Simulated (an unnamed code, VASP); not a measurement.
# Cross-check of Te2Pd between VASP and the unnamed code

Aim: how closely do two programs agree when they are given the same cell, functional and k mesh? The cell is taken from a series of runs on this material, whose earlier steps may have relaxed, scaled, displaced or heated it; both programs get it as it stands.

Method: plane waves, with VASP 6.6.1 beside it; PBEsol, in the unnamed code.

### Step 1. Starting point

The cell holds 3 atoms: 1 Pd and 2 Te. Its edges and angles: a = 4.044 Å, b = 3.984 Å, c = 30.424 Å, α = 90.0°, β = 90.0°, γ = 120.5°. Vacuum lies along c.

Coordinates:

```xyz
3
Lattice="4.0437 0.0000 0.0000 -2.0218 3.4332 0.0000 0.0000 0.0000 30.4240" Properties=species:S:1:pos:R:3
Pd    0.0000    0.0000   10.0000
Te    0.0000    2.3037   11.3433
Te    2.0218    1.1295    8.6567
```

### Step 2. VASP: zone-centre phonons, PBEsol

Second derivatives magnify differences that forces hide, and they need a tight electronic threshold.

Lines of VASP's logs that name or quote its potential files are left out.

The input, INCAR:

```
SYSTEM = Te2Pd
PREC = Accurate
ENCUT = 500
EDIFF = 1E-08
NELM = 120
ISMEAR = 0
SIGMA = 0.01
LREAL = .FALSE.
ALGO = Normal
GGA = PS
NBANDS = 17
LASPH = .TRUE.
LORBIT = 11
LWAVE = .FALSE.
LCHARG = .FALSE.
ISIF = 2
IBRION = 8
GGA_COMPAT = .FALSE.
EFERMI = MIDGAP
NELMDL = -8
KPAR = 2
```

The input, POSCAR:

```
Te2Pd
1.0
    4.0436514096      0.0000000000      0.0000000000
   -2.0218257048      3.4332400439      0.0000000000
    0.0000000000      0.0000000000     30.4240000000
Pd Te
1 2
Direct
    0.0000000000      0.0000000000      0.3286878780
    0.3355064664      0.6710129329      0.3728414809
    0.6644935336      0.3289870671      0.2845342751
```

The input, KPOINTS:

```
Automatic mesh
0
Gamma
12 12 1
0 0 0
```

PAW data sets: Pd and Te (PBE family, release 64).

Command:

```console
> mpirun -np 2 vasp_std
```

Numbers of over 12 decimals in the logs are rounded to 6 here.

What it wrote:

```text
[banner, memory and clock lines left out]
running    2 mpi-ranks, on    1 nodes
 distrk:  each k-point on    1 cores,    2 groups
 distr:  one band on    1 cores,    1 groups

 POSCAR found type information on POSCAR PdTe
 POSCAR found :  2 types and       3 ions
|                                                                             |
|               ----> ADVICE to this user running VASP <----                  |
|                                                                             |
|     You enforced a specific xc type in the INCAR file but a different       |
|     [... a line on the potential file left out ...]
|     I HOPE YOU KNOW WHAT YOU ARE DOING!                                     |
|                                                                             |

 LDA part: xc-table for (Slater+PW92), standard interpolation
 POSCAR, INCAR and KPOINTS ok, starting setup
 FFT: planning ... GRIDC
 FFT: planning ... GRID_SOFT
 FFT: planning ... GRID
 WAVECAR not read
 entering main loop
       N       E                     dE             d eps       ncg     rms          rms(c)
DAV:   1     0.159026843237E+03    0.15903E+03   -0.62803E+03  1462   0.852E+02
DAV:   2     0.181769393232E+01   -0.15721E+03   -0.14938E+03  2259   0.151E+02
DAV:   3    -0.137942288421E+02   -0.15612E+02   -0.15459E+02  1753   0.596E+01
DAV:   4    -0.141230519312E+02   -0.32882E+00   -0.32855E+00  2304   0.101E+01
DAV:   5    -0.141268161664E+02   -0.37642E-02   -0.37641E-02  2345   0.103E+00
DAV:   6    -0.141268989133E+02   -0.82747E-04   -0.82747E-04  2341   0.996E-02
DAV:   7    -0.141269017984E+02   -0.28850E-05   -0.28849E-05  2331   0.165E-02
DAV:   8    -0.141269018997E+02   -0.10133E-06   -0.10133E-06  2364   0.223E-03    0.108E+01
DAV:   9    -0.138823358619E+02    0.24457E+00   -0.32474E+00  1485   0.180E+01    0.702E+00
DAV:  10    -0.137468737826E+02    0.13546E+00   -0.16405E+00  1738   0.142E+01    0.334E+00
DAV:  11    -0.136455773565E+02    0.10130E+00   -0.24710E-01  1927   0.537E+00    0.730E-01
DAV:  12    -0.136419011357E+02    0.36762E-02   -0.35527E-02  1962   0.148E+00    0.267E-01
DAV:  13    -0.136419181797E+02   -0.17044E-04   -0.19754E-03  1946   0.313E-01    0.178E-01
DAV:  14    -0.136419268795E+02   -0.86997E-05   -0.30734E-04  1911   0.130E-01    0.970E-02
[...]
DAV:  25    -0.136421960549E+02   -0.84870E-06   -0.54057E-09  1606   0.403E-04    0.853E-04
DAV:  26    -0.136421965664E+02   -0.51148E-06   -0.73066E-09  1567   0.675E-04    0.293E-04
DAV:  27    -0.136421970516E+02   -0.48522E-06   -0.43142E-09  1467   0.497E-04    0.529E-05
DAV:  28    -0.136421972030E+02   -0.15145E-06   -0.11589E-09  1559   0.156E-04    0.250E-04
DAV:  29    -0.136421973355E+02   -0.13244E-06   -0.47411E-10  1329   0.742E-05    0.116E-04
DAV:  30    -0.136421973617E+02   -0.26241E-07    0.52186E-10  1475   0.313E-05    0.395E-05
DAV:  31    -0.136421973764E+02   -0.14666E-07    0.52024E-10  1231   0.536E-05    0.172E-05
DAV:  32    -0.136421973800E+02   -0.36134E-08    0.58364E-10  1468   0.149E-05
   1 F= -.13642197E+02 E0= -.13642197E+02  d E =-.555896E-79
 Linear response reoptimize wavefunctions to high precision
DAV:   1    -0.136421973802E+02   -0.18758E-09    0.61822E-10  1443   0.443E-06
DAV:   2    -0.136421973802E+02   -0.11823E-10    0.61418E-10  1370   0.195E-06
 Linear response DOF=           6
 Linear response progress:
  Degree of freedom:   1/  6
       N       E                     dE             d eps       ncg     rms          rms(c)
RMM:   1    -0.256762173741E+00   -0.25676E+00   -0.25233E-01  2655   0.341E+00
RMM:   2    -0.253760989945E+00    0.30012E-02   -0.64220E-03  2250   0.506E-01    0.181E-01
RMM:   3    -0.253849258946E+00   -0.88269E-04   -0.26071E-04  2192   0.111E-01    0.110E-01
RMM:   4    -0.254419120207E+00   -0.56986E-03   -0.52356E-04  2280   0.130E-01    0.197E-02
RMM:   5    -0.254327710707E+00    0.91410E-04   -0.20004E-05  2285   0.299E-02    0.101E-02
RMM:   6    -0.254277833854E+00    0.49877E-04   -0.10021E-05  2373   0.174E-02    0.179E-03
RMM:   7    -0.254278539390E+00   -0.70554E-06   -0.91433E-07  2507   0.575E-03    0.145E-03
RMM:   8    -0.254272386408E+00    0.61530E-05   -0.44267E-08  2527   0.129E-03    0.952E-04
RMM:   9    -0.254261195336E+00    0.11191E-04   -0.72621E-08  2515   0.157E-03    0.220E-04
RMM:  10    -0.254262288926E+00   -0.10936E-05   -0.63450E-09  2555   0.418E-04    0.685E-05
RMM:  11    -0.254262986985E+00   -0.69806E-06   -0.36459E-09  2622   0.137E-04    0.118E-05
RMM:  12    -0.254263030190E+00   -0.43204E-07    0.15696E-09  2632   0.361E-05    0.449E-06
RMM:  13    -0.254263054812E+00   -0.24622E-07    0.60951E-09  2667   0.109E-05    0.432E-06
RMM:  14    -0.254263021604E+00    0.33208E-07    0.92364E-10  2616   0.763E-06    0.830E-07
RMM:  15    -0.254263013389E+00    0.82152E-08    0.29250E-09  2503   0.430E-06    0.415E-07
 first order change of Fermi-energy   0.71578E-03
 force on displaced ion       1 direction 1 : -10.415   0.000   0.000
 Linear response progress:
  Degree of freedom:   2/  6
       N       E                     dE             d eps       ncg     rms          rms(c)
RMM:   1    -0.256812352213E+00   -0.25681E+00   -0.25423E-01  2664   0.342E+00
RMM:   2    -0.253714380908E+00    0.30980E-02   -0.65925E-03  2249   0.513E-01    0.181E-01
[...]
RMM:  16    -0.254227154757E+00    0.18184E-07   -0.50192E-10  2610   0.727E-06    0.126E-06
RMM:  17    -0.254227159354E+00   -0.45977E-08   -0.19238E-10  2307   0.504E-06    0.600E-07
 first order change of Fermi-energy   0.34299E-02
 force on displaced ion       1 direction 2 :  -0.000 -10.645  -0.226
 Linear response progress:
  Degree of freedom:   3/  6
       N       E                     dE             d eps       ncg     rms          rms(c)
RMM:   1    -0.278345323239E+00   -0.27835E+00   -0.25582E-01  2742   0.342E+00
RMM:   2    -0.275086444308E+00    0.32589E-02   -0.68452E-03  2286   0.542E-01    0.185E-01
RMM:   3    -0.275099007946E+00   -0.12564E-04   -0.34453E-04  2309   0.135E-01    0.108E-01
RMM:   4    -0.275589312210E+00   -0.49030E-03   -0.70903E-04  2490   0.152E-01    0.271E-02
RMM:   5    -0.275553363651E+00    0.35949E-04   -0.34658E-05  2516   0.316E-02    0.156E-02
RMM:   6    -0.275496888567E+00    0.56475E-04   -0.14220E-05  2461   0.209E-02    0.534E-03
RMM:   7    -0.275479735065E+00    0.17154E-04   -0.10479E-06  2508   0.638E-03    0.155E-03
RMM:   8    -0.275461002334E+00    0.18733E-04   -0.20380E-07  2595   0.230E-03    0.437E-04
RMM:   9    -0.275461588987E+00   -0.58665E-06   -0.78963E-09  2644   0.516E-04    0.339E-04
RMM:  10    -0.275462046855E+00   -0.45787E-06   -0.13382E-09  2638   0.157E-04    0.228E-04
RMM:  11    -0.275462761645E+00   -0.71479E-06   -0.71953E-09  2634   0.231E-04    0.513E-05
RMM:  12    -0.275462812052E+00   -0.50408E-07   -0.11645E-08  2682   0.917E-05    0.182E-05
RMM:  13    -0.275462871535E+00   -0.59482E-07   -0.51111E-08  2674   0.733E-05    0.198E-05
RMM:  14    -0.275462842923E+00    0.28611E-07   -0.61663E-08  2611   0.614E-05    0.123E-05
RMM:  15    -0.275462782605E+00    0.60319E-07   -0.45149E-08  2710   0.295E-05    0.538E-06
RMM:  16    -0.275462793834E+00   -0.11229E-07   -0.18592E-08  2697   0.133E-05    0.325E-06
RMM:  17    -0.275462819366E+00   -0.25532E-07   -0.54013E-09  2672   0.102E-05    0.133E-06
RMM:  18    -0.275462815551E+00    0.38151E-08   -0.10935E-08  2409   0.514E-06    0.148E-06
 first order change of Fermi-energy  -0.72021E-03
 force on displaced ion       1 direction 3 :   0.000  -0.226 -11.189
 Linear response progress:
  Degree of freedom:   4/  6
       N       E                     dE             d eps       ncg     rms          rms(c)
RMM:   1    -0.427596872547E-01   -0.42760E-01    0.36193E-02  6078   0.105E+00
RMM:   2    -0.422827568307E-01    0.47693E-03   -0.20479E-03  4174   0.238E-01    0.727E-02
RMM:   3    -0.422471436280E-01    0.35613E-04   -0.10022E-04  4139   0.593E-02    0.474E-02
RMM:   4    -0.422065306959E-01    0.40613E-04   -0.16333E-05  4331   0.244E-02    0.134E-02
RMM:   5    -0.421982770747E-01    0.82536E-05   -0.12012E-06  4468   0.722E-03    0.367E-03
RMM:   6    -0.421940418152E-01    0.42353E-05   -0.24891E-07  4514   0.258E-03    0.999E-04
RMM:   7    -0.421937363287E-01    0.30549E-06    0.21149E-08  4559   0.948E-04    0.622E-04
RMM:   8    -0.421935437421E-01    0.19259E-06   -0.35137E-08  4523   0.356E-04    0.227E-04
RMM:   9    -0.421934720171E-01    0.71725E-07   -0.37711E-08  4545   0.170E-04    0.316E-05
RMM:  10    -0.421934579479E-01    0.14069E-07   -0.34776E-08  4664   0.528E-05    0.171E-05
RMM:  11    -0.421934517961E-01    0.61518E-08   -0.24410E-08  4489   0.364E-05    0.905E-06
 first order change of Fermi-energy  -0.41508E-03
 force on displaced ion       2 direction 1 :  -5.961  -0.000  -0.000
 Linear response progress:
  Degree of freedom:   5/  6
       N       E                     dE             d eps       ncg     rms          rms(c)
RMM:   1    -0.424778576358E-01   -0.42478E-01    0.34470E-02  3559   0.105E+00
RMM:   2    -0.419462209588E-01    0.53164E-03   -0.20822E-03  2409   0.242E-01    0.721E-02
RMM:   3    -0.419106854521E-01    0.35536E-04   -0.10257E-04  2405   0.600E-02    0.470E-02
RMM:   4    -0.418694636759E-01    0.41222E-04   -0.16059E-05  2543   0.244E-02    0.140E-02
RMM:   5    -0.418606510654E-01    0.88126E-05   -0.28639E-06  2583   0.994E-03    0.437E-03
RMM:   6    -0.418587180029E-01    0.19331E-05   -0.39823E-07  2626   0.531E-03    0.268E-03
RMM:   7    -0.418561498829E-01    0.25681E-05   -0.13929E-07  2605   0.179E-03    0.641E-04
RMM:   8    -0.418558721139E-01    0.27777E-06    0.25398E-09  2664   0.443E-04    0.372E-04
RMM:   9    -0.418557037164E-01    0.16840E-06   -0.15363E-08  2638   0.233E-04    0.139E-04
RMM:  10    -0.418556084350E-01    0.95281E-07    0.43412E-09  2657   0.103E-04    0.227E-05
RMM:  11    -0.418556039665E-01    0.44685E-08    0.26166E-09  2662   0.423E-05    0.757E-06
 first order change of Fermi-energy   0.18437E+00
 force on displaced ion       2 direction 2 :   0.000  -6.138  -0.074
 Linear response progress:
  Degree of freedom:   6/  6
       N       E                     dE             d eps       ncg     rms          rms(c)
RMM:   1    -0.747273711680E-01   -0.74727E-01    0.34569E-02  3369   0.102E+00
RMM:   2    -0.740142864382E-01    0.71308E-03   -0.16649E-03  2413   0.227E-01    0.135E-01
RMM:   3    -0.739015442092E-01    0.11274E-03   -0.11465E-04  2526   0.606E-02    0.901E-02
RMM:   4    -0.738201721669E-01    0.81372E-04   -0.63272E-05  2628   0.403E-02    0.235E-02
RMM:   5    -0.738031180127E-01    0.17054E-04   -0.24223E-05  2608   0.291E-02    0.121E-02
RMM:   6    -0.738140841002E-01   -0.10966E-04   -0.55978E-06  2606   0.150E-02    0.744E-03
RMM:   7    -0.738188007039E-01   -0.47166E-05   -0.70712E-07  2631   0.443E-03    0.147E-03
RMM:   8    -0.738195227515E-01   -0.72205E-06   -0.10397E-07  2633   0.158E-03    0.981E-04
RMM:   9    -0.738197698217E-01   -0.24707E-06   -0.62344E-08  2635   0.127E-03    0.634E-04
RMM:  10    -0.738213914234E-01   -0.16216E-05   -0.17095E-08  2617   0.408E-04    0.338E-04
RMM:  11    -0.738235966436E-01   -0.22052E-05   -0.21310E-08  2582   0.342E-04    0.138E-04
RMM:  12    -0.738256733207E-01   -0.20767E-05   -0.39751E-08  2677   0.361E-04    0.176E-04
RMM:  13    -0.738261451666E-01   -0.47185E-06   -0.32876E-08  2725   0.221E-04    0.594E-05
RMM:  14    -0.738264566976E-01   -0.31153E-06    0.15411E-07  2737   0.694E-05    0.307E-05
RMM:  15    -0.738265017795E-01   -0.45082E-07   -0.52915E-08  2803   0.103E-04    0.219E-05
RMM:  16    -0.738264976643E-01    0.41152E-08   -0.61398E-08  2755   0.280E-05    0.266E-05
 first order change of Fermi-energy   0.97240E-01
 force on displaced ion       2 direction 3 :   0.000  -0.076  -7.448
 Linear response finished
```

Hardware: 2 MPI ranks of Intel Xeon Platinum 8259CL at 2.50GHz (Skylake/Cascade Lake), shared host.

From OUTCAR (step 2):

```text
ion  position               nearest neighbor table
   1  0.000  0.000  0.329-   3 2.67   2 2.67   3 2.68   2 2.68   3 2.68   2 2.68
   2  0.336  0.671  0.373-   1 2.67   1 2.68   1 2.68   3 3.51   3 3.56   3 3.56
   3  0.664  0.329  0.285-   1 2.67   1 2.68   1 2.68   2 3.51   2 3.56   2 3.56

  LATTYP: Found a base centered orthorhombic cell.
 ALAT       =     4.0436514096
 B/A-ratio  =     1.6980890270
 C/A-ratio  =     7.5238928677

 Subroutine GETGRP returns: Found  4 space group operations
 (whereof  2 operations were pure point group operations)

The static configuration has the point symmetry C_1h.
 The point group associated with its full space group is C_2h.

 Found     43 irreducible k-points:

   k-points           NKPTS =     43   k-points in BZ     NKDIM =     43   number of bands    NBANDS=     17

   dimension x,y,z NGX =    30 NGY =   30 NGZ =  224
   dimension x,y,z NGXF=    60 NGYF=   60 NGZF=  448

   ENCUT  =  500.0 eV  36.75 Ry    6.06 a.u.   7.37  7.26 55.47*2*pi/ulx,y,z

   NELECT =      22.0000    total number of electrons

 k-points in reciprocal lattice and weights: Automatic mesh
   0.00000000  0.00000000  0.00000000       0.007
   0.08333333  0.00000000  0.00000000       0.028
   0.16666667 -0.00000000  0.00000000       0.028
   0.25000000 -0.00000000  0.00000000       0.028
   0.33333333 -0.00000000  0.00000000       0.028
   0.41666667  0.00000000  0.00000000       0.028
   0.50000000 -0.00000000  0.00000000       0.014
   0.00000000  0.08333333  0.00000000       0.014
   0.08333333  0.08333333  0.00000000       0.028
[...]
0.16666667  0.41666667  0.00000000       0.014
   0.00000000  0.50000000  0.00000000       0.007

 average (electrostatic) potential at core
       1 -83.8841       2 -96.9328       3 -96.9328

  Total       -0.9056684     -0.2825404     -0.0086444      0.0000000     -0.0009729      0.0000000
  in kB       -3.4354657     -1.0717585     -0.0327908      0.0000000     -0.0036903      0.0000000
  external PRESSURE =      -1.5133383 kB  Pullay stress =       0.0000000 kB

  energy-cutoff  :      500.00
  volume of cell :      422.37
      direct lattice vectors                 reciprocal lattice vectors
     4.043651410  0.000000000  0.000000000     0.247301238  0.145635025  0.000000000
    -2.021825705  3.433240044  0.000000000     0.000000000  0.291270050  0.000000000
     0.000000000  0.000000000 30.424000000     0.000000000  0.000000000  0.032868788

 POSITION                                       TOTAL-FORCE (eV/Angst)
 -----------------------------------------------------------------------------------
      0.00000      0.00000     10.00000         0.000000      0.000000      0.000000
     -0.00000      2.30375     11.34333        -0.000000     -0.000377     -0.000458
      2.02183      1.12949      8.65667         0.000000      0.000377      0.000458
 -----------------------------------------------------------------------------------
    total drift:                                0.000000      0.000001     -0.000077

 Eigenvectors and eigenvalues of the dynamical matrix
 ----------------------------------------------------

   1 f  =    6.057048 THz    38.057556 2PiTHz  202.041379 cm-1    25.049927 meV
             X         Y         Z           dx          dy          dz
      0.000000  0.000000 10.000000     0.000000   -0.285669   -0.789867
     -0.000000  2.303748 11.343329    -0.000000    0.130480    0.360869
      2.021826  1.129492  8.656671    -0.000000    0.130480    0.360869

   2 f  =    5.864230 THz    36.846043 2PiTHz  195.609653 cm-1    24.252495 meV
             X         Y         Z           dx          dy          dz
      0.000000  0.000000 10.000000     0.000000   -0.789817    0.285661
     -0.000000  2.303748 11.343329    -0.000000    0.360924   -0.130490
      2.021826  1.129492  8.656671    -0.000000    0.360924   -0.130490

   3 f  =    5.819451 THz    36.564689 2PiTHz  194.115989 cm-1    24.067304 meV
             X         Y         Z           dx          dy          dz
      0.000000  0.000000 10.000000     0.840388    0.000000   -0.000000
     -0.000000  2.303748 11.343329    -0.383241   -0.000000    0.000000
      2.021826  1.129492  8.656671    -0.383241   -0.000000    0.000000

   4 f  =    4.219723 THz    26.513304 2PiTHz  140.754821 cm-1    17.451366 meV
             X         Y         Z           dx          dy          dz
      0.000000  0.000000 10.000000    -0.000000    0.000000   -0.000000
     -0.000000  2.303748 11.343329     0.000000   -0.011392   -0.707015
      2.021826  1.129492  8.656671    -0.000000    0.011392    0.707015

   5 f  =    3.647263 THz    22.916432 2PiTHz  121.659614 cm-1    15.083863 meV
             X         Y         Z           dx          dy          dz
      0.000000  0.000000 10.000000    -0.000000   -0.000000    0.000000
     -0.000000  2.303748 11.343329     0.000000    0.707015   -0.011392
      2.021826  1.129492  8.656671    -0.000000   -0.707015    0.011392

   6 f  =    3.589929 THz    22.556192 2PiTHz  119.747157 cm-1    14.846749 meV
             X         Y         Z           dx          dy          dz
      0.000000  0.000000 10.000000     0.000000   -0.000000    0.000000
     -0.000000  2.303748 11.343329    -0.707107    0.000000   -0.000000
      2.021826  1.129492  8.656671     0.707107   -0.000000    0.000000

   7 f/i=    0.001454 THz     0.009135 2PiTHz    0.048498 cm-1     0.006013 meV
             X         Y         Z           dx          dy          dz
      0.000000  0.000000 10.000000    -0.000000   -0.096348   -0.534060
     -0.000000  2.303748 11.343329    -0.000000   -0.105396   -0.584500
      2.021826  1.129492  8.656671    -0.000000   -0.105396   -0.584500

   8 f/i=    0.001962 THz     0.012325 2PiTHz    0.065433 cm-1     0.008113 meV
             X         Y         Z           dx          dy          dz
      0.000000  0.000000 10.000000    -0.000000    0.534135   -0.096374
     -0.000000  2.303748 11.343329    -0.000000    0.584466   -0.105384
      2.021826  1.129492  8.656671    -0.000000    0.584466   -0.105384

   9 f/i=    0.003445 THz     0.021644 2PiTHz    0.114905 cm-1     0.014246 meV
             X         Y         Z           dx          dy          dz
      0.000000  0.000000 10.000000     0.541985    0.000000   -0.000000
     -0.000000  2.303748 11.343329     0.594244    0.000000   -0.000000
      2.021826  1.129492  8.656671     0.594244    0.000000   -0.000000

 ELASTIC MODULI CONTR FROM IONIC RELAXATION (kBar)
 Direction    XX          YY          ZZ          XY          YZ          ZX
 --------------------------------------------------------------------------------
 XX        -114.0190    -59.4969   -105.6696     -0.0000     50.4157      0.0000
 YY         -59.4969   -121.1561   -106.4006     -0.0000    -56.9650      0.0000
 ZZ        -105.6696   -106.4006   -127.0921     -0.0000     -0.6473      0.0000
 XY          -0.0000     -0.0000     -0.0000    -35.2731      0.0000     53.6674
 YZ          50.4157    -56.9650     -0.6473      0.0000    -99.2468     -0.0000
 ZX           0.0000      0.0000      0.0000     53.6674     -0.0000    -81.6540
 --------------------------------------------------------------------------------
```

[end of part 1 of 2]

[Lines on the potential files, build, host, timing and source positions are cut from VASP's logs without a mark.]

[Logs are printed without paths, hosts, clocks, repeated set-up lines and the standing remarks that a program may print on its own settings, such as how far it seeks lower states.]

[Hosts, paths, dates, database ids (printed as entryN), source tags and the programs' standing remarks are cut or masked in the printed files.]

[VASP runs that did not converge can be left out without a line of their own.]
